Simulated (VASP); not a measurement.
# Nb2Pd (C2/m) in VASP: single point with r2SCAN

Aim: the single point of Nb2Pd with r2SCAN.

Program: VASP 6.6.1. These are calculated values, not measurements. Logs are shortened: lines on timing, memory, paths and dates and some standing lists are left out, and cuts for length are marked.

### 1 The cell of the first run

The structure is monoclinic, space group C2/m (No. 12). The conventional cell has a = 10.875 Å, b = 3.432 Å, c = 4.681 Å, α = 90.00°, β = 100.99°, γ = 90.00°. Pd (site symmetry m) has 2 Pd at 2.22 Å and 7 Nb at 2.31 to 2.48 Å within 2.9 Å. Within 3.2 Å of Nb (site symmetry m) lie 3 Pd at 2.34 to 2.35 Å and 9 Nb at 2.82 to 3.10 Å. Within 3.2 Å of Nb (site symmetry m) lie 4 Pd at 2.31 to 2.48 Å and 9 Nb at 2.90 to 3.10 Å.

### 2 Single point, r2SCAN

The input, POSCAR:

```
Nb2Pd
1.0
    0.0000000000      3.4316840000      0.0000000000
    5.4376590000     -1.7158420000      0.0000000000
    0.8922710000      0.0000000000     -4.5953700000
Pd Nb
2 4
Direct
    0.2312400000      0.4624800000      0.6517000000
    0.7687600000      0.5375200000      0.3483000000
    0.4171700000      0.8343400000      0.3019000000
    0.5828300000      0.1656600000      0.6981000000
    0.1592800000      0.3185600000      0.1799600000
    0.8407200000      0.6814400000      0.8200400000
```

The input, INCAR.step1:

```
  ALGO = Normal
  EDIFF = 1E-5
  ENCUT = 550
  GGA = PE
  GGA_COMPAT = False
  ISMEAR = -1
  LASPH = True
  LCHARG = False
  LREAL = False
  LWAVE = True
  NBANDS = 45
  NELM = 120
  PREC = Accurate
  SIGMA = 0.0685
```

The input, INCAR.step2:

```
  ALGO = Normal
  EDIFF = 1E-6
  ENCUT = 550
  GGA_COMPAT = False
  ISIF = 2
  ISMEAR = -1
  ISTART = 1
  LASPH = True
  LCHARG = False
  LMIXTAU = True
  LREAL = False
  LWAVE = False
  METAGGA = R2SCAN
  NBANDS = 45
  NELM = 120
  PREC = Accurate
  SIGMA = 0.0685
```

The input, KPOINTS:

```
k-points
0
Gamma
  7 7 5
```

Potentials or basis: VASP PAW PBE potentials, release 64 (Pd, Nb_sv).

The run is started by

```sh
cat potpaw_PBE.64/Pd/POTCAR potpaw_PBE.64/Nb_sv/POTCAR > POTCAR
cp INCAR.step1 INCAR
mpirun -np 1 vasp_std > vasp.out
cp INCAR.step2 INCAR
mpirun -np 1 vasp_std > vasp.out
```

OUTCAR:

```text
EDIFF = 1E-6
   ENCUT = 550
   ISIF = 2
   ISMEAR = -1
   ISTART = 1
   LASPH = True
   LREAL = False
   METAGGA = R2SCAN
   NELM = 120
   PREC = Accurate

 ion  position               nearest neighbor table
   1  0.231  0.462  0.652-   2 2.22   2 2.22   6 2.31   6 2.31   4 2.34   4 2.34   3 2.35   5 2.45
                             5 2.48
   2  0.769  0.538  0.348-   1 2.22   1 2.22   5 2.31   5 2.31   3 2.34   3 2.34   4 2.35   6 2.45
                             6 2.48
   3  0.417  0.834  0.302-   2 2.34   2 2.34   1 2.35   4 2.82   6 2.96   6 2.96   5 2.97
   4  0.583  0.166  0.698-   1 2.34   1 2.34   2 2.35   3 2.82   5 2.96   5 2.96   6 2.97
   5  0.159  0.319  0.180-   2 2.31   2 2.31   1 2.45   1 2.48   6 2.90   6 2.90   4 2.96   4 2.96
                             3 2.97
   6  0.841  0.681  0.820-   1 2.31   1 2.31   2 2.45   2 2.48   5 2.90   5 2.90   3 2.96   3 2.96
                             4 2.97

  LATTYP: Found a base centered monoclinic cell.
 ALAT       =    10.8753180000
 B/A-ratio  =     0.3155479224
 C/A-ratio  =     0.4304419918
 COS(beta)  =    -0.1906075859

  Lattice vectors:

 A1 = (  -5.4376590000,  -1.7158420000,   0.0000000000)
 A2 = (  -5.4376590000,   1.7158420000,   0.0000000000)
 A3 = (   0.8922710000,   0.0000000000,  -4.5953700000)

Analysis of symmetry for initial positions (statically):
=====================================================================
 Subroutine PRICEL returns:
 Original cell was already a primitive cell.

 Routine SETGRP: Setting up the symmetry group for a
 base centered monoclinic supercell.

 Subroutine GETGRP returns: Found  4 space group operations
 (whereof  4 operations were pure point group operations)
 out of a pool of  4 trial point group operations.

The static configuration has the point symmetry C_2h.

Analysis of symmetry for dynamics (positions and initial velocities):
=====================================================================
 Subroutine PRICEL returns:
 Original cell was already a primitive cell.

 Routine SETGRP: Setting up the symmetry group for a
 base centered monoclinic supercell.

 Subroutine GETGRP returns: Found  4 space group operations
 (whereof  4 operations were pure point group operations)
 out of a pool of  4 trial point group operations.

The dynamic configuration has the point symmetry C_2h.

 Subroutine INISYM returns: Found  4 space group operations
 (whereof  4 operations are pure point group operations),
 and found     1 'primitive' translations

----------------------------------------------------------------------------------------

                                     Primitive cell

  volume of cell :      85.7511

  direct lattice vectors                    reciprocal lattice vectors
     0.000000000  3.431684000  0.000000000     0.091951334  0.291402122  0.017853951
     5.437659000 -1.715842000  0.000000000     0.183902668  0.000000000  0.035707901
     0.892271000  0.000000000 -4.595370000     0.000000000  0.000000000 -0.217610334

  length of vectors
     3.431684000  5.701951347  4.681193542     0.306086602  0.187337251  0.217610334

  position of ions in fractional coordinates (direct lattice)
     0.231240000  0.462480000  0.651700000
     0.768760000  0.537520000  0.348300000
     0.417170000  0.834340000  0.301900000
     0.582830000  0.165660000  0.698100000
     0.159280000  0.318560000  0.179960000
     0.840720000  0.681440000  0.820040000

  ion indices of the primitive-cell ions
   primitive index   ion index
                 1           1
                 2           2
                 3           3
                 4           4
                 5           5
                 6           6

----------------------------------------------------------------------------------------

 KPOINTS: k-points

Automatic generation of k-mesh.
 Grid dimensions read from file:
 generate k-points for:    7    7    5

 Generating k-lattice:

  Cartesian coordinates                     Fractional coordinates (reciprocal lattice)
     0.013135905  0.041628875  0.002550564     0.142857143  0.000000000  0.000000000
     0.026271810  0.000000000  0.005101129     0.000000000  0.142857143  0.000000000
     0.000000000  0.000000000 -0.043522067     0.000000000  0.000000000  0.200000000

  Length of vectors
     0.043726657  0.026762464  0.043522067

  Shift w.r.t. Gamma in fractional coordinates (k-lattice)
     0.000000000  0.000000000  0.000000000

 Subroutine IBZKPT returns following result:
 ===========================================

 Found     72 irreducible k-points:

 Following reciprocal coordinates:
            Coordinates               Weight
  0.000000  0.000000  0.000000      1.000000
  0.142857 -0.000000 -0.000000      4.000000
  0.285714  0.000000 -0.000000      4.000000
  0.428571  0.000000  0.000000      4.000000
  0.000000  0.142857 -0.000000      2.000000
  0.142857  0.142857  0.000000      4.000000
[... 16 lines left out ...]
 -0.142857  0.000000  0.200000      4.000000
  0.000000  0.142857  0.200000      2.000000
 [... further k-points ...]
   k-points           NKPTS =     72   k-points in BZ     NKDIM =     72   number of bands    NBANDS=     45
   number of dos      NEDOS =    301   number of ions     NIONS =      6
   total plane-waves  NPLWV =  48384
   dimension x,y,z NGX =    28 NGY =   48 NGZ =   36
   dimension x,y,z NGXF=    56 NGYF=   96 NGZF=   72
   ions per type =               2   4
   NGX,Y,Z   is equivalent  to a cutoff of  13.56, 13.99, 12.78 a.u.
   NGXF,Y,Z  is equivalent  to a cutoff of  27.13, 27.99, 25.57 a.u.
 SYSTEM =  unknown system
   PREC   = accura    normal or accurate (medium, high low for compatibility)
   ISTART =      1    job   : 0-new  1-cont  2-samecut
   ICHARG =      0    charge: 1-file 2-atom 10-const
   ISPIN  =      1    spin polarized calculation?
   LNONCOLLINEAR =      F non collinear calculations
   LSORBIT =      F    spin-orbit coupling
   LASPH  =      T    aspherical Exc in radial PAW
   ENCUT  =  550.0 eV  40.42 Ry    6.36 a.u.   6.56 10.90  8.95*2*pi/ulx,y,z
   NELM   =    120;   NELMIN=  2; NELMDL=  0     # of ELM steps
   EDIFF  = 0.1E-05   stopping-criterion for ELM
   LREAL  =      F    real-space projection
[... 7 lines left out ...]
   TEBEG  =    0.0;   TEEND  =   0.0 temperature during run
   PSTRESS=    0.0 pullay stress
   NELECT =      72.0000    total number of electrons
   NUPDOWN=      -1.0000    fix difference up-down
   EMIN   =  10.00;   EMAX   =-10.00  energy-range for DOS
   EFERMI =   0.00;   METHOD = LEGACY
   ISMEAR =    -1;   SIGMA  =   0.07  broadening in eV -4-tet -1-fermi 0-gaus
   EFERMI_NEDOS =   21; number of points for ismear=-14 and -15
   IALGO  =     38    algorithm
   IMIX   =      4    mixing-type and parameters
     AMIX     =   0.40;   BMIX     =  1.00
     AMIX_MAG =   1.60;   BMIX_MAG =  1.00
  volume/ion in A,a.u.               =      14.29        96.45
  Fermi-wavevector in a.u.,A,eV,Ry     =   1.544445  2.918578 32.454113  2.385310
  Thomas-Fermi vector in A             =   2.649965
   LORBIT       =      0    0 simple, 1 ext, 2 COOP (PROOUT), +10 PAW based schemes
   METAGGA = R2SCAN    functional components
   LHFCALC =     F    Hartree Fock is set to
   AEXX    =    0.0000 exact exchange contribution
   IVDW    =     0    specifies the selected vdW correction
   LEPSILON=     F    determine dielectric tensor
   LRPA    =     F    only Hartree local field effects (RPA)
 non-spin polarized calculation
  energy-cutoff  :      550.00
  volume of cell :       85.75
 maximum number of plane-waves:      2534
 NGX is ok and might be reduce to    28
   NGX = 13   NGY = 21   NGZ = 17

 number of electron      71.9999999 magnetization

 Free energy of the ion-electron system (eV)
  ---------------------------------------------------
  ext. energy  EPLUGINS =         0.00000000
  ---------------------------------------------------
  free energy    TOTEN  =      -132.17804011 eV

  energy without entropy =     -132.10051895  energy(sigma->0) =     -132.13927953

 E-fermi :  14.4552     XC(G=0): -14.7416

 val. band max:       14.4523300805   @ k =   0.0000   0.1429   0.2000
 cond. band min:      14.4612205287   @ k =   0.4286   0.0000   0.4000
 fundamental gap:      0.0088904481
 Fermi energy:        14.4552333729

 k-point     1 :       0.0000    0.0000    0.0000
  band No.  band energies     occupation
      1     -42.1986      2.00000
      2     -42.0089      2.00000
      3     -41.9617      2.00000
      4     -41.9361      2.00000
      5     -18.1744      2.00000
      6     -18.0901      2.00000
[... 37 lines left out ...]
     44      17.9024      0.00000
     45      18.0696      0.00000

 k-point     2 :       0.1429   -0.0000   -0.0000
  band No.  band energies     occupation
      1     -42.1802      2.00000
      2     -42.0135      2.00000
      3     -41.9681      2.00000
      4     -41.9344      2.00000
      5     -18.1483      2.00000
      6     -18.0539      2.00000
[... 37 lines left out ...]
     44      17.4268      0.00000
     45      18.3967      0.00000

 k-point     3 :       0.2857    0.0000   -0.0000
  band No.  band energies     occupation
      1     -42.1329      2.00000
      2     -42.0242      2.00000
      3     -41.9861      2.00000
      4     -41.9325      2.00000
      5     -18.0797      2.00000
      6     -17.9681      2.00000
[... 37 lines left out ...]
     44      17.5227      0.00000
     45      18.4782      0.00000

 k-point     4 :       0.4286    0.0000    0.0000
  band No.  band energies     occupation
      1     -42.0767      2.00000
      2     -42.0376      2.00000
      3     -42.0128      2.00000
      4     -41.9323      2.00000
      5     -18.0290      2.00000
      6     -17.9373      2.00000
[... 901 lines left out ...]
     44      17.7285      0.00000
     45      18.2778      0.00000

 k-point    23 :      -0.1429    0.0000    0.2000
  band No.  band energies     occupation
      1     -42.1597      2.00000
      2     -42.0283      2.00000
      3     -41.9600      2.00000
      4     -41.9455      2.00000
      5     -18.1769      2.00000
      6     -18.0167      2.00000
[... 37 lines left out ...]
     44      17.4454      0.00000
     45      18.0699      0.00000

 k-point    24 :       0.0000    0.1429    0.2000
  band No.  band energies     occupation
      1     -42.1758      2.00000
      2     -42.0110      2.00000
      3     -41.9787      2.00000
      4     -41.9373      2.00000
      5     -18.2270      2.00000
      6     -18.0583      2.00000
[... 37 lines left out ...]
     44      17.5120      0.00000
     45      18.5612      0.00000

 [... further k-points ...]

------------------------ aborting loop because EDIFF is reached ----------------------------------------

  FORCE on cell =-STRESS in cart. coord.  units (eV):
  Direction    XX          YY          ZZ          XY          YZ          ZX
  --------------------------------------------------------------------------------------
  -------------------------------------------------------------------------------------
  Total       56.0185018     69.6340743     60.2199427      0.0000000      0.0000000      1.2838970
  in kB     1046.6520488   1301.0459797   1125.1519493      0.0000000      0.0000000     23.9883858
  external PRESSURE =    1157.6166593 kB  Pullay stress =       0.0000000 kB

 VOLUME and BASIS-vectors are now :
 -----------------------------------------------------------------------------
  energy-cutoff  :      550.00
  volume of cell :       85.75
      direct lattice vectors                 reciprocal lattice vectors
     0.000000000  3.431684000  0.000000000     0.091951334  0.291402122  0.017853951
     5.437659000 -1.715842000  0.000000000     0.183902668  0.000000000  0.035707901
     0.892271000  0.000000000 -4.595370000     0.000000000  0.000000000 -0.217610334

 POSITION                                       TOTAL-FORCE (eV/Angst)
 -----------------------------------------------------------------------------------
      3.09630      0.00000     -2.99480        -2.489799      0.000000     -5.460113
      3.23363      1.71584     -1.60057         2.489799     -0.000000      5.460113
      4.80623      0.00000     -1.38734        10.275995      0.000000      5.045188
      1.52370      1.71584     -3.20803       -10.275995      0.000000     -5.045188
      1.89279      0.00000     -0.82698        -9.479756      0.000000      2.781580
      4.43714      1.71584     -3.76839         9.479756     -0.000000     -2.781580
 -----------------------------------------------------------------------------------
    total drift:                                0.000000      0.000000     -0.000000

  FREE ENERGIE OF THE ION-ELECTRON SYSTEM (eV)
  ---------------------------------------------------
  free  energy   TOTEN  =      -132.1780401079 eV

  energy  without entropy=     -132.1005189456  energy(sigma->0) =     -132.13927953
```

Wall time 27 min (1 thread of Intel Xeon 8259CL, shared host); peak memory 0.39 GiB.

What came out:

| Property | Result |
| --- | --- |
| Free energy | -132.1780 eV |
| Pressure | 115.8 GPa |
| Largest force | 11.448 eV/Å |
| Band gap on the k mesh | zero (bands 36 and 37 overlap by 1.15 eV) |

Forces in eV/Å, atoms in the order of the input:
```
Pd   -2.490   0.000  -5.460
Pd    2.490   0.000   5.460
Nb   10.276   0.000   5.045
Nb  -10.276   0.000  -5.045
Nb   -9.480   0.000   2.782
Nb    9.480   0.000  -2.782
```

Levels at points of the mesh, in eV from the Fermi level:
```csv
k point,band 34,band 35,band 36,band 37,band 38,band 39
"(0.00, 0.00, 0.00)",-0.46,-0.14,-0.07,0.55,0.72,1.03
```

Caveat: the stress differs along the axes, from 105 to 130 GPa; the PAW data sets were made with another functional, which shifts forces and pressure a little.
